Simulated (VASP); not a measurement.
Level of theory: AM05 GGA, VASP's PBE PAW potentials (set 64) (plane waves; VASP).

Input for VASP

**INCAR**
```
! general
SYSTEM  = Cu
PREC    = Accurate
ENCUT   = 520
LREAL   = .FALSE.
LASPH   = .TRUE.
ICHARG  = 11

! electronic loop
EDIFF   = 1E-7
NELM    = 100
ALGO    = Normal
LMAXMIX = 4

! smearing
ISMEAR  = 0
SIGMA   = 0.05

! functional
GGA     = AM

! output
LWAVE   = .FALSE.
LCHARG  = .FALSE.
LORBIT  = 11
```

### KPOINTS
```
k-points along high-symmetry lines
15
Line-mode
Reciprocal
  0.000000   0.000000   0.000000 ! GAMMA
  0.500000   0.000000   0.500000 ! X

  0.500000   0.000000   0.500000 ! X
  0.625000   0.250000   0.625000 ! U

  0.375000   0.375000   0.750000 ! K
  0.000000   0.000000   0.000000 ! GAMMA

  0.000000   0.000000   0.000000 ! GAMMA
  0.500000   0.500000   0.500000 ! L

  0.500000   0.500000   0.500000 ! L
  0.500000   0.250000   0.750000 ! W

  0.500000   0.250000   0.750000 ! W
  0.500000   0.000000   0.500000 ! X
```

POSCAR:
```
Cu
1
    0.0000000000     1.7836290624     1.7836290624
    1.7836290624     0.0000000000     1.7836290624
    1.7836290624     1.7836290624     0.0000000000
Cu
1
Direct
  0.0000000000   0.0000000000   0.0000000000
```

POTCAR, in this order: Cu (PBE.64 set). Program: vasp_std. Read from the step before: CHGCAR.

Output

File OUTCAR:
```
 ion  position               nearest neighbor table
   1  0.000  0.000  0.000-
  LATTYP: Found a face centered cubic cell.
 ALAT       =     3.5672581248
 Subroutine PRICEL returns:
 Original cell was already a primitive cell.
 Subroutine GETGRP returns: Found 48 space group operations
The static configuration has the point symmetry O_h .
The dynamic configuration has the point symmetry O_h .
 Subroutine INISYM returns: Found 48 space group operations
   k-points           NKPTS =     90   k-points in BZ     NKDIM =     90   number of bands    NBANDS=      9
   number of dos      NEDOS =    301   number of ions     NIONS =      1
   total plane-waves  NPLWV =   8000
   dimension x,y,z NGX =    20 NGY =   20 NGZ =   20
   dimension x,y,z NGXF=    40 NGYF=   40 NGZF=   40
   ions per type =               1
   PREC   = accura    normal or accurate (medium, high low for compatibility)
   ISTART =      0    job   : 0-new  1-cont  2-samecut
   ICHARG =     11    charge: 1-file 2-atom 10-const
   ISPIN  =      1    spin polarized calculation?
   LNONCOLLINEAR =      F non collinear calculations
   LSORBIT =      F    spin-orbit coupling
   INIWAV =      1    electr: 0-lowe 1-rand  2-diag
   ENCUT  =  520.0 eV  38.22 Ry    6.18 a.u.   4.69  4.69  4.69*2*pi/ulx,y,z
   NELM   =    100;   NELMIN=  2; NELMDL= -5     # of ELM steps
...
```

OSZICAR:
```
       N       E                     dE             d eps       ncg     rms          rms(c)
DAV:   1     0.358274777251E+02    0.35827E+02   -0.58885E+03  1693   0.213E+03
DAV:   2    -0.412282642358E+01   -0.39950E+02   -0.37464E+02  1628   0.197E+02
DAV:   3    -0.455660492062E+01   -0.43378E+00   -0.43333E+00  2048   0.291E+01
DAV:   4    -0.455904714587E+01   -0.24422E-02   -0.24420E-02  2043   0.195E+00
DAV:   5    -0.455907279409E+01   -0.25648E-04   -0.25648E-04  2005   0.151E-01
DAV:   6    -0.455907332978E+01   -0.53569E-06   -0.53540E-06  2000   0.206E-02
DAV:   7    -0.455907334111E+01   -0.11331E-07   -0.11229E-07  1877   0.250E-03
   1 F= -.45590733E+01 E0= -.45589411E+01  d E =-.264509E-03
```

### OUTCAR
```
 val. band max:        8.8705754530   @ k =   0.5000   0.4107   0.5893

 cond. band min:       8.9634665556   @ k =   0.4643   0.0000   0.4643



 k-point     1 :       0.0000    0.0000    0.0000
  band No.  band energies     occupation
      1      -1.7711      2.00000
      2       4.7616      2.00000
      3       4.7616      2.00000
      4       4.7616      2.00000
      5       5.6472      2.00000
      6       5.6472      2.00000
      7      30.7617      0.00000
      8      33.7632      0.00000
      9      33.7632      0.00000

 k-point     2 :       0.0357    0.0000    0.0357
  band No.  band energies     occupation
      1      -1.7072      2.00000
      2       4.7417      2.00000
      3       4.7771      2.00000
      4       4.7771      2.00000
      5       5.6292      2.00000
      6       5.6543      2.00000
      7      30.5496      0.00000
      8      33.0455      0.00000
      9      33.1107      0.00000

 k-point     3 :       0.0714    0.0000    0.0714
  band No.  band energies     occupation
      1      -1.5166      2.00000
      2       4.6833      2.00000
      3       4.8237      2.00000
      4       4.8237      2.00000
      5       5.5767      2.00000
      6       5.6755      2.00000
      7      30.0339      0.00000
      8      31.7579      0.00000
      9      31.7581      0.00000

 k-point     4 :       0.1071    0.0000    0.1071
  band No.  band energies     occupation
      1      -1.2026      2.00000
      2       4.5898      2.00000
      3       4.9004      2.00000
      4       4.9004      2.00000
      5       5.4944      2.00000
      6       5.7096      2.00000
      7      29.4036      0.00000
      8      30.3975      0.00000
      9      30.3980      0.00000

 k-point     5 :       0.1429    0.0000    0.1429
  band No.  band energies     occupation
      1      -0.7716      2.00000
      2       4.4666      2.00000
      3       5.0057      2.00000
      4       5.0057      2.00000
...
```

The density is held fixed in this step, so its total energy and stress have no physical meaning. The occupations and the two band edges come from filling only the k-points on the path, not a uniform mesh. They don't give the true Fermi level, and the space between the edges is no band gap: Cu is a metal.

The compound is Cu in the fcc structure. It was relaxed first.
